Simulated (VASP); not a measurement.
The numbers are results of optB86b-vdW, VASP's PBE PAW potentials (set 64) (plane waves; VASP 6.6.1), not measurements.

VASP ran on this input.

### POSCAR
```
MnAs
1
    1.8298996729    -3.1694787402     0.0000000000
    1.8298996729     3.1694787402     0.0000000000
    0.0000000000     0.0000000000     5.4910507662
Mn As
2 2
Direct
  0.0000000000   0.0000000000   0.5000000000
  0.0000000000   0.0000000000   0.0000000000
  0.3333330000   0.6666670000   0.2500000000
  0.6666670000   0.3333330000   0.7500000000
```

File KPOINTS:
```
Automatic mesh
0
Gamma
10 10 6
0 0 0
```

### INCAR
```
AGGAC = 0.0
ALGO = Normal
EDIFF = 1E-7
EDIFFG = -0.01
ENCUT = 520
GGA = MK
IBRION = 2
ISIF = 4
ISMEAR = 1
ISPIN = 2
LASPH = .True.
LCHARG = .False.
LMAXMIX = 4
LORBIT = 10
LREAL = .False.
LUSE_VDW = .True.
LWAVE = .False.
MAGMOM = 2*2.7 2*-0.1
NELM = 100
NSW = 30
PARAM1 = 0.1234
PARAM2 = 1.0
PREC = Accurate
SIGMA = 0.1
SYSTEM = MnAs
```

POTCAR, in this order: Mn_pv As (PBE.64 set). Program: vasp_std.

The resulting files:

File OSZICAR:
```
       N       E                     dE             d eps       ncg     rms          rms(c)
DAV:   1     0.355736250299E+03    0.35574E+03   -0.19692E+04  5848   0.155E+03
DAV:   2    -0.674431189232E+00   -0.35641E+03   -0.34411E+03  5666   0.434E+02
DAV:   3    -0.212859032706E+02   -0.20611E+02   -0.19927E+02  6867   0.110E+02
DAV:   4    -0.217388818871E+02   -0.45298E+00   -0.45128E+00  5964   0.154E+01
DAV:   5    -0.217450438738E+02   -0.61620E-02   -0.61609E-02  6516   0.210E+00    0.176E+01
DAV:   6    -0.231516402035E+02   -0.14066E+01   -0.42363E+01  5864   0.662E+01    0.216E+01
DAV:   7    -0.190039029361E+02    0.41477E+01   -0.17426E+01  5699   0.464E+01    0.508E+00
DAV:   8    -0.190953937867E+02   -0.91491E-01   -0.11114E+00  5748   0.549E+00    0.288E+00
DAV:   9    -0.190859415738E+02    0.94522E-02   -0.14899E-01  5925   0.346E+00    0.107E+00
DAV:  10    -0.190871841890E+02   -0.12426E-02   -0.17830E-02  5952   0.906E-01    0.589E-01
DAV:  11    -0.190873917360E+02   -0.20755E-03   -0.38098E-03  6206   0.540E-01    0.200E-01
DAV:  12    -0.190874366114E+02   -0.44875E-04   -0.52009E-04  6844   0.191E-01    0.559E-02
DAV:  13    -0.190874242170E+02    0.12394E-04   -0.79072E-05  6197   0.606E-02    0.270E-02
DAV:  14    -0.190874282777E+02   -0.40607E-05   -0.13312E-05  6139   0.305E-02    0.118E-02
DAV:  15    -0.190874275698E+02    0.70783E-06   -0.25344E-06  5892   0.136E-02    0.369E-03
DAV:  16    -0.190874271927E+02    0.37713E-06   -0.33332E-07  4932   0.401E-03    0.172E-03
DAV:  17    -0.190874269986E+02    0.19412E-06   -0.53686E-08  2896   0.173E-03    0.576E-04
DAV:  18    -0.190874270137E+02   -0.15081E-07   -0.12592E-08  2859   0.851E-04
   1 F= -.19087427E+02 E0= -.19087627E+02  d E =-.190874E+02  mag=     5.4974
       N       E                     dE             d eps       ncg     rms          rms(c)
DAV:   1    -0.190875705129E+02   -0.14351E-03   -0.36216E-03  5701   0.467E-01    0.848E-02
DAV:   2    -0.190874860528E+02    0.84460E-04   -0.16670E-04  6271   0.136E-01    0.466E-02
DAV:   3    -0.190874670673E+02    0.18986E-04   -0.88856E-05  5960   0.106E-01    0.376E-02
DAV:   4    -0.190874555951E+02    0.11472E-04   -0.29102E-05  6033   0.574E-02    0.981E-03
DAV:   5    -0.190874563362E+02   -0.74104E-06   -0.17421E-06  5733   0.980E-03    0.433E-03
DAV:   6    -0.190874558403E+02    0.49585E-06   -0.19693E-07  4074   0.438E-03    0.167E-03
DAV:   7    -0.190874554269E+02    0.41339E-06   -0.47214E-08  2826   0.220E-03    0.785E-04
DAV:   8    -0.190874554271E+02   -0.13461E-09   -0.11754E-08  2817   0.113E-03
   2 F= -.19087455E+02 E0= -.19087639E+02  d E =-.284134E-04  mag=     5.4979
```

**OUTCAR**
```
------------------------ aborting loop because EDIFF is reached ----------------------------------------
  FORCE on cell =-STRESS in cart. coord.  units (eV):
  Direction    XX          YY          ZZ          XY          YZ          ZX
  --------------------------------------------------------------------------------------
  Total       -1.2589464     -1.2589461     -1.2177707      0.0000000      0.0000000      0.0000000
  in kB      -31.6677531    -31.6677441    -30.6320124      0.0000000      0.0000000      0.0000000
  external PRESSURE =     -31.3225032 kB  Pullay stress =       0.0000000 kB
  volume of cell :       63.69
      direct lattice vectors                 reciprocal lattice vectors
     1.829418541 -3.168645409  0.000000000     0.273310885 -0.157796135  0.000000000
     1.829418541  3.168645409  0.000000000     0.273310885  0.157796135  0.000000000
     0.000000000  0.000000000  5.493939384     0.000000000  0.000000000  0.182018754
 POSITION                                       TOTAL-FORCE (eV/Angst)
 -----------------------------------------------------------------------------------
      1.82942     -3.16865      2.74697        -0.000000     -0.000000      0.000000
      1.82942     -3.16865      5.49394        -0.000000     -0.000000      0.000000
      1.82942      1.05622      1.37348        -0.000000      0.000000     -0.000000
      1.82942     -1.05622      4.12045         0.000000      0.000000     -0.000000
 -----------------------------------------------------------------------------------
    total drift:                                0.000000     -0.000000      0.000000
  FREE ENERGIE OF THE ION-ELECTRON SYSTEM (eV)
  ---------------------------------------------------
  free  energy   TOTEN  =       -19.0874554271 eV

  energy  without entropy=      -19.0880067234  energy(sigma->0) =      -19.08763919

 total charge

# of ion       s       p       d       tot
------------------------------------------
    1        0.293   6.268   5.138  11.698
    2        0.293   6.268   5.138  11.698
    3        1.219   1.536   0.062   2.817
    4        1.219   1.536   0.062   2.817
--------------------------------------------------
tot          3.023  15.608  10.399  29.030

 magnetization (x)

# of ion       s       p       d       tot
------------------------------------------
    1        0.027   0.022   2.756   2.805
    2        0.027   0.022   2.756   2.805
    3       -0.001  -0.116   0.007  -0.110
    4       -0.001  -0.116   0.007  -0.110
--------------------------------------------------
tot          0.053  -0.189   5.527   5.391

 reached required accuracy - stopping structural energy minimisation
```
(Selected blocks of OUTCAR.)

### CONTCAR
```
MnAs
   1.00000000000000
     1.8294185407779140   -3.1686454092671403    0.0000000000000000
     1.8294185407779140    3.1686454092671403    0.0000000000000000
     0.0000000000000000    0.0000000000000000    5.4939393843013988
  Mn              As
     2     2
Direct
     1.0000000000000000    0.0000000000000000    0.5000000000000000
     1.0000000000000000    0.0000000000000000    1.0000000000000000
     0.3333330000000032    0.6666669999999968    0.2500000000000000
     0.6666669999999968    0.3333330000000032    0.7500000000000000
```

File OUTCAR:
```
 val. band max:        7.3137023234   @ k =   0.2000   0.0000   0.1667

 cond. band min:       7.3305576741   @ k =   0.1000   0.1000   0.0000


 Fermi energy:         7.3305241782

 spin component 1

 k-point     1 :       0.0000    0.0000    0.0000
  band No.  band energies     occupation
      1     -42.1760      1.00000
      2     -42.1760      1.00000
      3     -42.1616      1.00000
      4     -42.1616      1.00000
      5     -41.9996      1.00000
      6     -41.8555      1.00000
      7      -6.2120      1.00000
      8      -3.3429      1.00000
      9       0.6896      1.00000
     10       3.0742      1.00000
     11       3.0743      1.00000
     12       3.9603      1.00000
     13       4.5501      1.00000
     14       4.5501      1.00000
     15       4.8348      1.00000
     16       4.8348      1.00000
     17       5.8694      1.00000
     18       5.8694      1.00000
     19       7.3924      0.07194
     20       7.9426     -0.00000
     21       7.9426     -0.00000
     22       9.1421     -0.00000
     23      10.5577      0.00000
     24      10.5577      0.00000
     25      11.2756      0.00000

 k-point     2 :       0.1000    0.0000    0.0000
  band No.  band energies     occupation
      1     -42.1769      1.00000
      2     -42.1763      1.00000
      3     -42.1623      1.00000
      4     -42.1617      1.00000
      5     -41.9994      1.00000
      6     -41.8554      1.00000
      7      -6.0844      1.00000
      8      -3.3275      1.00000
      9       0.8420      1.00000
     10       3.0461      1.00000
     11       3.1107      1.00000
     12       3.9230      1.00000
     13       4.4221      1.00000
     14       4.4858      1.00000
     15       4.7021      1.00000
     16       4.8846      1.00000
     17       5.8158      1.00000
     18       5.8650      1.00000
     19       7.2588      0.96590
     20       7.3597      0.26429
     21       7.7500     -0.00000
...
```

The compound is MnAs in the NiAs type structure. This cell is one point of a volume scan, at 1.03 of the reference volume. Symmetry was kept, so distortions that lower it aren't found.
